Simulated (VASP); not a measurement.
# CNH₅: training a force field on the fly along a reaction coordinate

CNH₅, molecule in box, 7 atoms in the cell. PBE, machine-learned force field trained on the fly; PAW potentials C, N, H (PBE set).

## Input

INCAR.step1:
```
SYSTEM = H5CN
ALGO = Fast
ANDERSEN_PROB = 0.1
EDIFF = 1E-5
ENCUT = 400
IBRION = 0
INCREM = 0.0
ISIF = 2
ISMEAR = 0
ISYM = 0
LCHARG = .False.
LREAL = .False.
LWAVE = .False.
MDALGO = 1
ML_CTIFOR = 1E-6
ML_ICRITERIA = 0
ML_LMLFF = .True.
ML_MODE = train
ML_NMDINT = 1
ML_WTSIF = 1E-10
NELM = 100
NELMIN = 4
NSW = 160
POTIM = 0.7
PREC = Normal
RANDOM_SEED = 593770 0 0
SIGMA = 0.05
TEBEG = 300
```

INCAR.step2:
```
SYSTEM = H5CN
ALGO = Fast
ANDERSEN_PROB = 0.1
EDIFF = 1E-5
ENCUT = 400
IBRION = 0
INCREM = 0.00033783868
ISIF = 2
ISMEAR = 0
ISYM = 0
LCHARG = .False.
LREAL = .False.
LWAVE = .False.
MDALGO = 1
ML_CTIFOR = 0.02
ML_LMLFF = .True.
ML_MODE = train
ML_NMDINT = 2
ML_WTSIF = 1E-10
NELM = 100
NELMIN = 4
NSW = 4000
POTIM = 0.7
PREC = Normal
RANDOM_SEED = 410532 0 0
SIGMA = 0.05
TEBEG = 390
```

INCAR.step3, as INCAR.step2 but for:
```
- INCREM = 0.00033783868
- RANDOM_SEED = 410532 0 0
+ INCREM = -0.00033783868
+ RANDOM_SEED = 748890 0 0
```

INCAR.step4:
```
SYSTEM = H5CN
ALGO = Fast
EDIFF = 1E-5
ENCUT = 400
ISMEAR = 0
ISYM = 0
LCHARG = .False.
LREAL = .False.
LWAVE = .False.
ML_LMLFF = .True.
ML_MODE = refit
ML_WTSIF = 1E-10
NELM = 100
NELMIN = 4
PREC = Normal
SIGMA = 0.05
```

INCAR.step5:
```
SYSTEM = H5CN
ANDERSEN_PROB = 0.014
ENCUT = 400
IBRION = 0
INCREM = 0.00037537631
ISIF = 2
ISMEAR = 0
ISYM = 0
LBLUEOUT = .True.
LCHARG = .False.
LWAVE = .False.
MDALGO = 1
ML_LMLFF = .True.
ML_MODE = run
ML_OUTBLOCK = 10
NSW = 3600
NWRITE = 0
POTIM = 0.7
PREC = Normal
RANDOM_SEED = 362222 0 0
SIGMA = 0.05
TEBEG = 300
```

INCAR.step6:
```
SYSTEM = H5CN
ENCUT = 400
IBRION = -1
ISMEAR = 0
ISYM = 0
LCHARG = .False.
LWAVE = .False.
ML_LMLFF = .True.
ML_MODE = run
NSW = 0
NWRITE = 2
PREC = Normal
SIGMA = 0.05
```

INCAR.step7:
```
SYSTEM = H5CN
ALGO = Fast
EDIFF = 1E-5
ENCUT = 400
ISMEAR = 0
ISYM = 0
LCHARG = .False.
LREAL = .False.
LWAVE = .False.
NELM = 100
NELMIN = 4
PREC = Normal
SIGMA = 0.05
```

KPOINTS:
```
k-points
0
Gamma
  1 1 1
```

ICONST:
```
T 1 6 7 2 0
```

POSCAR.step1:
```
H5CN
1.0
    9.0000000000      0.0000000000      0.0000000000
    0.0000000000      8.0000000000      0.0000000000
    0.0000000000      0.0000000000      8.5000000000
C N H
1 1 5
Direct
    0.4308277800      0.4758625100      0.4777411900
    0.5725388900      0.5420250000      0.5309176500
    0.3740944500      0.3923625000      0.5611529500
    0.4471166600      0.4068250000      0.3682117600
    0.3556388900      0.5793250000      0.4513882400
    0.6443611100      0.4480875100      0.5548000000
    0.5597277800      0.6076375000      0.6317882400
```

POSCAR.step6:
```
H5CN
   1.00000000000000
     9.0000000000000000    0.0000000000000000    0.0000000000000000
     0.0000000000000000    8.0000000000000000    0.0000000000000000
     0.0000000000000000    0.0000000000000000    8.5000000000000000
  C               N               H
     1     1     5
Direct
  0.4421822900    0.4807534900    0.4532191800
  0.5555290700    0.5377340600    0.5631652200
  0.4921559800    0.4074656700    0.3576783100
  0.3753332500    0.5866014600    0.4130924800
  0.3698026800    0.3850785400    0.5061267300
  0.6381499000    0.5976217400    0.4971641000
  0.6072724600    0.4588020600    0.6363151100
```

POSCAR.step8:
```
H5CN
   1.00000000000000
     9.0000000000000000    0.0000000000000000    0.0000000000000000
     0.0000000000000000    8.0000000000000000    0.0000000000000000
     0.0000000000000000    0.0000000000000000    8.5000000000000000
  C               N               H
     1     1     5
Direct
  0.4941123300    0.5077188000    0.4227615900
  0.5090599500    0.5083518500    0.5884345100
  0.5733102300    0.4213637900    0.3729736200
  0.5201125500    0.6290602700    0.3591461900
  0.3830867400    0.4587031200    0.3859217700
  0.4435545300    0.5759348900    0.6563001800
  0.5895327000    0.4380074200    0.6480658600
```

Commands (each step's output is kept before the next begins):
```
cat potpaw_PBE.64/C/POTCAR potpaw_PBE.64/N/POTCAR potpaw_PBE.64/H/POTCAR > POTCAR
cp INCAR.step1 INCAR
cp POSCAR.step1 POSCAR
mpirun -np 4 vasp_gam > vasp.out
cp ML_ABN ../ML_AB
cp CONTCAR POSCAR
cp ../ML_AB ML_AB
cp INCAR.step2 INCAR
mpirun -np 4 vasp_gam > vasp.out
cp ML_ABN ../ML_AB
cp CONTCAR POSCAR
cp ../ML_AB ML_AB
cp INCAR.step3 INCAR
mpirun -np 4 vasp_gam > vasp.out
cp ML_ABN ../ML_AB
cp ML_FFN ../ML_FF.bayes
cp CONTCAR POSCAR
cp ../ML_AB ML_AB
cp INCAR.step4 INCAR
mpirun -np 4 vasp_gam > vasp.out
cp ML_FFN ../ML_FF
cp ../ML_FF ML_FF
cp INCAR.step5 INCAR
mpirun -np 4 vasp_gam > vasp.out
cp XDATCAR ../XDATCAR.path
# POSCAR: frame 29 of ../XDATCAR.path
cp INCAR.step6 INCAR
cp POSCAR.step6 POSCAR
mpirun -np 4 vasp_gam > vasp.out
rm ML_AB
# POSCAR: frame 29 of ../XDATCAR.path
cp INCAR.step7 INCAR
mpirun -np 4 vasp_gam > vasp.out
# POSCAR: frame 180 of ../XDATCAR.path
cp INCAR.step6 INCAR
cp POSCAR.step8 POSCAR
mpirun -np 4 vasp_gam > vasp.out
# POSCAR: frame 180 of ../XDATCAR.path
cp INCAR.step7 INCAR
mpirun -np 4 vasp_gam > vasp.out
```

## Result

- Force error of the fit (eV/Å): 0.010
- Energy error of the fit (eV/atom): 0.0002

The training runs are MD at 300 to 390 K, 5.7 ps in all.

Reaction coordinate: the dihedral angle of the four atoms in ICONST, zero where N2 lies in the plane of the others.

Between a frame near the start and one halfway, the force field gives 0.113 eV and DFT 0.113 eV.

ICONST:
```
T 1 6 7 2 0
```

ML_LOGFILE.step1:
```
# STATUS This line describes the overall status of each step.
# STATUS
# STATUS nstep ..... MD time step or input structure counter
# STATUS state ..... One-word description of step action
# STATUS             - "accurate"  (1) : Errors are low, force field is used
# STATUS             - "threshold" (2) : Errors exceeded threshold, structure is sampled from ab initio
# STATUS             - "learning"  (3) : Stored configurations are used for training force field
# STATUS             - "critical"  (4) : Errors are high, ab initio sampling and learning is enforced
# STATUS             - "predict"   (5) : Force field is used in prediction mode only, no error checking
# STATUS             - "predfast"  (6) : Prediction mode only, no error checking, no error estimates
# STATUS             - "interval"  (7) : Errors exceeded threshold, but too close to last sampling (ML_NMDINT)
# STATUS is ........ Integer representation of above one-word description (integer in parenthesis)
# STATUS doabin .... Perform ab initio calculation (T/F)
# STATUS iff ....... Force field available (T/F, False after startup hints to possible convergence problems)
[... 34 lines left out ...]
BEEF                  157   6.00119271E-06   6.36078328E-03   2.97226855E-03   1.00000000E-06   9.27755960E-02   5.65841178E-02
BEEF                  158   6.32745949E-06   6.29626837E-03   2.94612748E-03   1.00000000E-06   9.40091113E-02   5.73396199E-02
BEEF                  159   6.92136466E-06   6.88733570E-03   3.16690195E-03   1.00000000E-06   9.38681901E-02   5.70545247E-02
BEEF                  160   7.91378407E-06   7.66262232E-03   3.55190754E-03   1.00000000E-06   9.51758583E-02   5.79707643E-02
ERR                   157   1.47389934E-04   1.90856678E-02   1.91448872E+00
ERR                   158   1.48413859E-04   1.89142087E-02   1.89499730E+00
ERR                   159   1.44311395E-04   1.85935458E-02   1.88191483E+00
ERR                   160   1.44672430E-04   1.85069463E-02   1.86178746E+00
```

ML_LOGFILE.step2:
```
# STATUS This line describes the overall status of each step.
# STATUS
# STATUS nstep ..... MD time step or input structure counter
# STATUS state ..... One-word description of step action
# STATUS             - "accurate"  (1) : Errors are low, force field is used
# STATUS             - "threshold" (2) : Errors exceeded threshold, structure is sampled from ab initio
# STATUS             - "learning"  (3) : Stored configurations are used for training force field
# STATUS             - "critical"  (4) : Errors are high, ab initio sampling and learning is enforced
# STATUS             - "predict"   (5) : Force field is used in prediction mode only, no error checking
# STATUS             - "predfast"  (6) : Prediction mode only, no error checking, no error estimates
# STATUS             - "interval"  (7) : Errors exceeded threshold, but too close to last sampling (ML_NMDINT)
# STATUS is ........ Integer representation of above one-word description (integer in parenthesis)
# STATUS doabin .... Perform ab initio calculation (T/F)
# STATUS iff ....... Force field available (T/F, False after startup hints to possible convergence problems)
[... 34 lines left out ...]
BEEF                 3997   2.05496912E-05   9.48819014E-03   4.67699105E-03   1.12357557E-02   7.35049433E-02   3.99651148E-02
BEEF                 3998   1.99020061E-05   8.96068552E-03   4.33521836E-03   1.12357557E-02   7.30633369E-02   3.93070934E-02
BEEF                 3999   1.96907911E-05   8.86006723E-03   4.18551332E-03   1.12357557E-02   7.33814711E-02   3.93293190E-02
BEEF                 4000   2.05776091E-05   9.35035601E-03   4.39000259E-03   1.12357557E-02   7.58315614E-02   4.06980525E-02
ERR                  3726   2.95383918E-04   2.27331693E-02   1.89765204E+00
ERR                  3853   2.94599596E-04   2.27650816E-02   1.90172640E+00
ERR                  3923   2.94988489E-04   2.27946914E-02   1.90318432E+00
ERR                  3995   2.93583251E-04   2.27635888E-02   1.90085224E+00
```

ML_LOGFILE.step3:
```
# STATUS This line describes the overall status of each step.
# STATUS
# STATUS nstep ..... MD time step or input structure counter
# STATUS state ..... One-word description of step action
# STATUS             - "accurate"  (1) : Errors are low, force field is used
# STATUS             - "threshold" (2) : Errors exceeded threshold, structure is sampled from ab initio
# STATUS             - "learning"  (3) : Stored configurations are used for training force field
# STATUS             - "critical"  (4) : Errors are high, ab initio sampling and learning is enforced
# STATUS             - "predict"   (5) : Force field is used in prediction mode only, no error checking
# STATUS             - "predfast"  (6) : Prediction mode only, no error checking, no error estimates
# STATUS             - "interval"  (7) : Errors exceeded threshold, but too close to last sampling (ML_NMDINT)
# STATUS is ........ Integer representation of above one-word description (integer in parenthesis)
# STATUS doabin .... Perform ab initio calculation (T/F)
# STATUS iff ....... Force field available (T/F, False after startup hints to possible convergence problems)
[... 31 lines left out ...]
SPRSC                4000       564       564 C        115       112 N        161       160 H        676       670
BEEF                 3997   2.18255311E-05   8.47824981E-03   3.99435170E-03   2.00000000E-02   6.31000747E-02   3.73188210E-02
BEEF                 3998   2.27739619E-05   9.31244304E-03   4.47215467E-03   2.00000000E-02   6.42224879E-02   3.84281525E-02
BEEF                 3999   2.33539028E-05   9.98274848E-03   4.77865166E-03   2.00000000E-02   6.50947078E-02   3.92024834E-02
BEEF                 4000   2.30495766E-05   9.95965657E-03   4.73000242E-03   2.00000000E-02   6.49453889E-02   3.89394525E-02
ERR                     0   2.93197036E-04   2.27586721E-02   1.89999921E+00
ERR                  4000   2.96225331E-04   2.27413233E-02   1.89594536E+00
```

ML_LOGFILE.step4:
```
# STATUS This line describes the overall status of each step.
# STATUS
# STATUS nstep ..... MD time step or input structure counter
# STATUS state ..... One-word description of step action
# STATUS             - "accurate"  (1) : Errors are low, force field is used
# STATUS             - "threshold" (2) : Errors exceeded threshold, structure is sampled from ab initio
# STATUS             - "learning"  (3) : Stored configurations are used for training force field
# STATUS             - "critical"  (4) : Errors are high, ab initio sampling and learning is enforced
# STATUS             - "predict"   (5) : Force field is used in prediction mode only, no error checking
# STATUS             - "predfast"  (6) : Prediction mode only, no error checking, no error estimates
# STATUS             - "interval"  (7) : Errors exceeded threshold, but too close to last sampling (ML_NMDINT)
# STATUS is ........ Integer representation of above one-word description (integer in parenthesis)
# STATUS doabin .... Perform ab initio calculation (T/F)
# STATUS iff ....... Force field available (T/F, False after startup hints to possible convergence problems)
[... 20 lines left out ...]
# BEEF bee_ave_stress ... Bayesian error estimate of stresses (average) (kB)
# BEEF              nstep       bee_energy    bee_max_force    bee_ave_force        threshold   bee_max_stress   bee_ave_stress
# BEEF                  2                3                4                5                6                7                8
# SPRSC This line shows the results of sparsification regarding the number
# SPRSC of reference structures and local reference configurations.
# SPRSC
STATUS                  0  learning  3      T      F         0         0
STATUS                  1  accurate  1      F      T         1         1
SPRSC                   0       564       564 C        112       112 N        160       160 H        670       670
ERR                     0   1.58438443E-04   9.75857863E-03   1.85931083E+00
```

Limits: the nuclei move classically.

VASP 6.6.1 took 712 s on 4 cores (Intel Xeon 6975P-C (Granite Rapids)), a shared host.
